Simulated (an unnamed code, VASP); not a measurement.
## TeIrS (1T-IrSTe monolayer) in two plane-wave programs

Aim: how closely do two programs agree when they are given the same cell, functional and k mesh? Of the first pair: The structure shown is the start of the unnamed-code relaxation below; VASP solves that cell, so the two are compared at the walk's first step.

Main program and level: unnamed code; plane waves, with VASP 6.6.1 beside it; PBE.

## Step 1: Set-up

The cell holds 3 atoms: 1 Te, 1 Ir and 1 S. Its edges and angles: a = 3.581 Å, b = 3.581 Å, c = 29.363 Å, α = 90.0°, β = 90.0°, γ = 120.0°. Vacuum lies along c. The height across the vacuum is the one that the program set for its solve, not the one typed.

## Step 2: unnamed code: relaxation, PBE

The unnamed code runs on its default PAW (the set named soft_2) files.

The two programs are compared at the cell with which this relaxation starts, whose forces are those of its first step.

Contents of input.yaml:

```yaml
crystal:
  lattice:
    - [3.581057, 0.0, 0.0]
    - [-1.7905285, 3.1012863344, 0.0]
    - [0.0, 0.0, 18.78160865]
  atoms:
    - { symbol: Te, position: [0.6666666667, 0.3333333333, 0.4259486048] }
    - { symbol: Ir, position: [0.0, 0.0, 0.5158168301], spin: 1.0 }
    - { symbol: S, position: [0.3333333333, 0.6666666667, 0.5740513952] }
  periodic: [true, true, false]
magnetization:
  spin_polarized: true
kpoints:
  mp_grid: { grid: [9, 9, 1] }
hamiltonian:
  xc: pbe
scf:
  occupations: { method: fermi_dirac, width: 0.05 }
relax:
  f_tol: 0.01
  max_steps: 90
  cell: {}
```

Run with:

```bash
dft run input.yaml --threads 4 --pin off --max-ram 8192MiB --backend cpu --events-out ev --progress --plain --runs-dir out
```

Numbers of over 12 decimals in the logs are rounded to 6 here.

The program printed:

```text
Warning: crystal.periodic: the lattice vector that does not repeat stood 0.000° off the slab's normal, 18.782 Å along it as the deck builds it. The run solves the slab on a vector along the normal, 29.363 Å long, with every atom where it was (on the deck's vector they left 16.00 Å outside them, and the widest stretch free of ions among them is 1.69 Å). A fractional position that the run reports is one of the run's ce [...]
crystal.periodic: the lattice vector that does not repeat stood 0.000° off the slab's normal, 18.782 Å along it as the deck builds it. The run solves the slab on a vector along the normal, 29.363 Å long, with every atom where it was (on the deck's vector they left 16.00 Å outside them, and the widest stretch free of ions among them is 1.69 Å). A fractional position that the run reports is one of the run's cell, which [...]
Engine: dft, x86_64-unknown-linux-gnu
Pseudopotentials: kind: paw
Pseudopotential: Te, paw, valence charge 16, recommended cutoff 420 eV (normal), Te.paw
Pseudopotential: Ir, paw, valence charge 17, recommended cutoff 420 eV (normal), Ir.paw
Pseudopotential: S, paw, valence charge 6, recommended cutoff 420 eV (normal), S.paw
Functional definition: PBE
  parameter kappa = 0.804
  parameter beta = 0.066725
  exchange = pbe_x(kappa = kappa, mu = beta*pi^2/3)
  correlation = pbe_c(beta = beta)
Crystal: 3 atoms, lattice volume = 326.104 Å³
Basis set: ecut = 420 eV, 6285 PW (Γ), exchange–correlation on 48×48×400 points (8 copies of the dense FFT grid, shifted against one another)
Bands: 24, of which v1, the nominal top of the filled ones, is band 20 counted from 1 (19 counted from 0)
Symmetry: 6 space group operations
Space group: P3m1 (ITA 156), of the structure as read, at distance tolerance 6.9e-5 Å
Magnetic group: BNS 156.49 (UNI 1279), of the structure as read, at distance tolerance 6.9e-5 Å
k-points: 12 of 81 (time reversal used)
Non-local potential: Te, projectors of the file, l = 0: 2, l = 1: 2, l = 2: 2, l = 3: 2
Non-local potential: Ir, projectors of the file, l = 0: 3, l = 1: 2, l = 2: 2, l = 3: 1
Non-local potential: S, projectors of the file, l = 0: 2, l = 1: 2, l = 2: 2
PAW form: soft (Blöchl's): semilocal exchange-correlation on the pseudo side does not see the compensation charge
PAW one-centre angular grid: Te, 590 points (default); XC on 64 Gauss nodes
PAW one-centre angular grid: Ir, 590 points (default); XC on 64 Gauss nodes
PAW one-centre angular grid: S, 110 points (default); XC on 64 Gauss nodes
Initial density: superposition of atomic densities (neutral atoms: chi_scale 0, normalization atom)
Starting moments: Σ|m| = 1 μB on 1 of 3 sites
Initial wavefunctions: pseudopotential atomic-orbital guess
Functional: x = pbe(κ = 0.804, μ = 0.219515), c = pbe(β = 0.066725)
[...]
iter 1 solved again at ethr=2.60e-6 eV; its pass at ethr=3.10e-3 eV (dr2=1.01e-3 eV) is discarded
SCF iter   1: F=—  HF=-19817.770414 eV  |F-HF|=—  |Δ(HF+E_count)|=         —  Δρ=3.49e-4 (↑3.49e-4 ↓3.47e-4)  dr2=9.14e-4  dr2_m=4.34e-5  M=0.003 μB ∫|m|=0.003 μB  β_m=0.65  ethr=2.60e-6  ⟨swp⟩=3.2  Hψ=4539  notcnv=0
preconditioner: auto → LDOS  [metal: Δε(μ)=0.105 eV  Ē_g=8.277 eV  σ=0.050 eV  W_gap=0.48  n_scr=14 (ndim 8)  ℏωp=9.2 eV  f_vac=0.774  D(μ)=2.51/eV (n_scr^D=10)]
spin=Collinear: LDOS preconditioning applied to the charge; magnetization (m = ρ↑ − ρ↓) channel mixes plain (no charge-response kernel on spin).
SCF iter   2: F=—  HF=-19817.770273 eV  |F-HF|=—  |Δ(HF+E_count)|=   1.41e-4  Δρ=1.27e-4 (↑1.27e-4 ↓1.03e-4)  dr2=8.50e-5  dr2_m=8.73e-6  M=0.001 μB ∫|m|=0.002 μB  β_m=0.56  ethr=2.34e-6  ⟨swp⟩=2.5  Hψ=896  notcnv=0
SCF iter   3: F=—  HF=-19817.770303 eV  |F-HF|=—  |Δ(HF+E_count)|=   2.96e-5  Δρ=4.01e-5 (↑4.01e-5 ↓3.67e-5)  dr2=1.55e-5  dr2_m=1.30e-6  M=0.001 μB ∫|m|=0.001 μB  β_m=0.63  ethr=2.18e-7  ⟨swp⟩=2.8  Hψ=1125  notcnv=0
SCF iter   4: F=—  HF=-19817.770312 eV  |F-HF|=—  |Δ(HF+E_count)|=   9.13e-6  Δρ=1.41e-5 (↑1.41e-5 ↓1.21e-5)  dr2=4.32e-6  dr2_m=1.12e-7  M=0.000 μB ∫|m|=0.000 μB  β_m=0.68  ethr=3.98e-8  ⟨swp⟩=3.1  Hψ=1194  notcnv=0
SCF iter   5: F=—  HF=-19817.770314 eV  |F-HF|=—  |Δ(HF+E_count)|=   2.78e-6  Δρ=4.88e-6 (↑4.88e-6 ↓4.68e-6)  dr2=9.05e-7  dr2_m=7.68e-9  M=0.000 μB ∫|m|=0.000 μB  β_m=0.69  ethr=1.11e-8  ⟨swp⟩=2.8  Hψ=1075  notcnv=0
SCF iter   6: F=—  HF=-19817.770315 eV  |F-HF|=—  |Δ(HF+E_count)|=   2.30e-7  Δρ=1.78e-6 (↑1.78e-6 ↓1.57e-6)  dr2=1.77e-7  dr2_m=8.23e-10  M=0.000 μB ∫|m|=0.000 μB  β_m=0.67  ethr=2.32e-9  ⟨swp⟩=3.6  Hψ=1207  notcnv=0
SCF iter   7: F=—  HF=-19817.770315 eV  |F-HF|=—  |Δ(HF+E_count)|=   7.92e-8  Δρ=6.60e-7 (↑6.60e-7 ↓6.14e-7)  dr2=1.21e-8  dr2_m=2.44e-10  M=0.000 μB ∫|m|=0.000 μB  β_m=0.75  ethr=4.53e-10  ⟨swp⟩=1.7  Hψ=703  notcnv=0
SCF iter   8: F=-19817.770315 eV  HF=-19817.770315 eV  |F-HF|=3.63e-9  |Δ(HF+E_count)|=   4.64e-8  Δρ=2.40e-7 (↑2.40e-7 ↓2.31e-7)  dr2=7.15e-10  dr2_m=1.11e-11  M=-0.000 μB ∫|m|=0.000 μB  ethr=1.64e-11  ⟨swp⟩=4.1  Hψ=2839  notcnv=0
[...]
iter 1 solved again at ethr=1.99e-6 eV; its pass at ethr=3.10e-3 eV (dr2=7.77e-4 eV) is discarded
SCF iter   1: F=—  HF=-19817.767986 eV  |F-HF|=—  |Δ(HF+E_count)|=         —  Δρ=7.19e-5 (↑7.19e-5 ↓7.19e-5)  dr2=2.52e-6  dr2_m=1.60e-11  M=0.000 μB ∫|m|=0.000 μB  β_m=0.65  ethr=1.99e-6  ⟨swp⟩=4.2  Hψ=6740  notcnv=0
eigensolver tolerance schedule: the retry pair's looser diagonalisation over-reported the residual by 307.92 of it (diagonalisation noise at 0.25 of the residual, at the tolerance the schedule requests for it); recorded, not acted on — ethr = c·dr2/N_el stays at c = 1.0e-1
preconditioner: auto → LDOS  [metal: Δε(μ)=0.107 eV  Ē_g=8.266 eV  σ=0.050 eV  W_gap=0.49  n_scr=14 (ndim 8)  ℏωp=9.2 eV  f_vac=0.774  D(μ)=2.51/eV (n_scr^D=10)]
spin=Collinear: LDOS preconditioning applied to the charge; magnetization (m = ρ↑ − ρ↓) channel mixes plain (no charge-response kernel on spin).
SCF iter   2: F=—  HF=-19817.770338 eV  |F-HF|=—  |Δ(HF+E_count)|=   2.35e-3  Δρ=2.51e-5 (↑2.51e-5 ↓2.51e-5)  dr2=3.51e-7  dr2_m=2.64e-12  M=0.000 μB ∫|m|=0.000 μB  β_m=0.57  ethr=6.45e-9  ⟨swp⟩=4.2  Hψ=1726  notcnv=0
SCF iter   3: F=—  HF=-19817.770850 eV  |F-HF|=—  |Δ(HF+E_count)|=   5.12e-4  Δρ=6.36e-6 (↑6.36e-6 ↓6.36e-6)  dr2=3.02e-8  dr2_m=3.97e-13  M=0.000 μB ∫|m|=0.000 μB  β_m=0.65  ethr=9.00e-10  ⟨swp⟩=3.7  Hψ=1226  notcnv=0
SCF iter   4: F=—  HF=-19817.770917 eV  |F-HF|=—  |Δ(HF+E_count)|=   6.72e-5  Δρ=3.81e-7 (↑3.81e-7 ↓3.79e-7)  dr2=2.37e-9  dr2_m=5.06e-14  M=0.000 μB ∫|m|=0.000 μB  β_m=0.70  ethr=7.75e-11  ⟨swp⟩=3.8  Hψ=1302  notcnv=0
SCF iter   5: F=—  HF=-19817.770918 eV  |F-HF|=—  |Δ(HF+E_count)|=   3.90e-7  Δρ=1.37e-7 (↑1.37e-7 ↓1.36e-7)  dr2=5.42e-10  dr2_m=1.35e-14  M=0.000 μB ∫|m|=0.000 μB  β_m=0.70  ethr=6.08e-12  ⟨swp⟩=3.8  Hψ=1254  notcnv=0
SCF iter   6: F=—  HF=-19817.770938 eV  |F-HF|=—  |Δ(HF+E_count)|=   2.05e-5  Δρ=9.36e-8 (↑9.36e-8 ↓9.31e-8)  dr2=4.28e-10  dr2_m=2.43e-15  M=0.000 μB ∫|m|=0.000 μB  β_m=0.82  ethr=1.39e-12  ⟨swp⟩=5.8  Hψ=1814  notcnv=0
SCF iter   7: F=—  HF=-19817.770938 eV  |F-HF|=—  |Δ(HF+E_count)|=   2.75e-8  Δρ=3.32e-8 (↑3.32e-8 ↓3.31e-8)  dr2=2.12e-11  dr2_m=3.17e-16  M=0.000 μB ∫|m|=0.000 μB  β_m=0.88  ethr=1.10e-12  ⟨swp⟩=2.1  Hψ=792  notcnv=0
SCF iter   8: F=-19817.770938 eV  HF=-19817.770938 eV  |F-HF|=5.68e-10  |Δ(HF+E_count)|=   9.31e-9  Δρ=9.34e-9 (↑9.34e-9 ↓9.28e-9)  dr2=4.60e-12  dr2_m=6.02e-17  M=0.000 μB ∫|m|=0.000 μB  ethr=1.00e-12  ⟨swp⟩=7.7  Hψ=3311  notcnv=0
the starting moments were not kept: the SCF closed with an absolute magnetisation of 1.9e-8 μB, where they sum to 1 μB in size (1 site). That is at most 0.1 of that sum. Measured as dr2_m measures the in/out step, that magnetisation stands 3.6e-17 eV from none, at or under the dr2_threshold of 1.8e-11 eV: it is no larger than a step whose dr2_m would equal this threshold.
SCF 16 converged in 8 iterations: F = -19817.770938 eV  dr2 = 4.60e-12
relax step  16: F+E_penalty+E_count = -19817.77093842 eV  Δ(F+E_penalty+E_count) = -6.236e-4 eV  max|allowed force component| = 6.390e-3 eV/Å  Δτ_max = 0.0000 Å  P = -0.003 N/m  Ω = 343.282 Å³  fix = [c, alpha, beta]  reactions: c -0.000 N/m  stress off target by 3.15e-3 N/m on what of the cell is left free  SCF on the basis re-selected at this cell (its energy is not comparable with the rows above)  (8 SCF iters)
basis re-selected at this cell: Δ(F+E_penalty+E_count) = -6.236e-4 eV, ΔP = -0.004 N/m vs the last step (what re-selecting the basis moved, of the pressure what is left beyond the Pulay correction that the steps carried, after the strain that the cell walked since its last selection, with what the two solves' SCF thresholds leave and, on support functions, any second-order correction that the steps lacked; it is no measure of the basis error at this ecutwfc). The dense FFT grid was sized anew with the basis: this SCF ran on 25×25×200 points, the steps before it on 24×24×200, so part of this shift can come from that change (see relax.cell in the input reference). [rest of the remark cut]
SCF converged after 8 iterations
Magnetization: 0.0000 μB (19.5000 up, 19.5000 down)
Absolute magnetization: 0.0000 μB (∫|ρ↑−ρ↓|, with the PAW one-centre terms)
Spin contamination: 0.0000 ħ² per cell (⟨S²⟩ above its minimum at these occupations)
Per-site moments (μB) at R_I (Å): [(5.035567503822943e-9, 1.113392), (1.940690297832702e-9, 0.977508), (4.9314527900555206e-9, 0.977508)]
Free energy (F): -19817.770938 eV
Harris-Foulkes:  -19817.770938 eV  (|F-HF|=5.68e-10)
Internal energy: -19817.750100 eV  (E = F + TS)
E sigma→0 (E₀):  -19817.760519 eV
Entropy (-TS):   -0.020839 eV (-6.946 meV/atom)
Fermi energy:    -4.920059 eV
--- Per-component energies (eV) ---
  E_band       = -1146.239022
  E_kinetic    = 910.671701
  E_local      = -73947.318207  (includes V_loc(G=0)·N_el)
  E_nonlocal   = -208.348326
  E_hartree    = 36603.494504
  E_xc         = -488.404305
  E_vxc        = -490.351500  (∫ρ·V_xc dr)
  E_paw        = -14486.727082  (= ΣΔE_a)
  E_vpaw       = -617.882026  (= ΣTr[D̂ρ^β])
  E_aug_tail   = -0.000117  (compensation charges beyond the density's cutoff)
  E_ewald      = 31798.881733
  E_smearing   = -0.020839  (= −TS)
  E_closure    = 0.000000  (closes the sum)
  Σ components = -19817.770938   (vs F -19817.770938, Δ=0.00e0)
--- Forces (eV/Å), atoms counted from 1 ---
  atom   1  Te    -0.00000000     0.00000000     0.00488164
  atom   2  Ir     0.00000000     0.00000000    -0.00639036
  atom   3  S      0.00000000    -0.00000000     0.00150800
  max |Σ_I F_I| component: 7.26e-7 eV/Å
--- 2D stress c σ (N/m, compression-positive) ---
       -0.003146      -0.000000       0.000000
        0.000000      -0.003146      -0.000000
        0.000000      -0.000000      -0.000000
  P = ½ c Tr σ = -0.0031 N/m
--- Relaxed structure (15 steps of the walk, 11 accepted, 1 SCFs on fresh bases) ---
  F+E_penalty+E_count = -19817.77093842 eV   max|allowed force component| = 6.390e-3 eV/Å   (the final SCF, on the basis selected at the relaxed cell)
  cell:  # Å, volume = 343.2820 Å³
    - [3.674163, 0, 0]
    - [-1.837081, 3.181918, 0]
    - [0, 0, 29.363217]
  atoms:
    - { symbol: Te, position: [0.666667, 0.333333, 0.273304] }
    - { symbol: Ir, position: [2.215506526496798e-19, 0, 0.330143] }
    - { symbol: S, position: [0.333333, 0.666667, 0.366116] }
```

Elapsed: 63 s, on 4 threads of Intel Xeon Platinum 8488C (Sapphire Rapids), shared host; peak memory 0.78 GiB.

(Continued in part 2 of 2.)

[Lines on the potential files, build, host, timing and source positions are cut from VASP's logs without a mark.]

[Logs are printed without paths, hosts, clocks, repeated set-up lines and the standing remarks that a program may print on its own settings, such as how far it seeks lower states.]

[Hosts, paths, dates, database ids (printed as entryN), source tags and the programs' standing remarks are cut or masked in the printed files.]

[VASP runs that did not converge can be left out without a line of their own.]
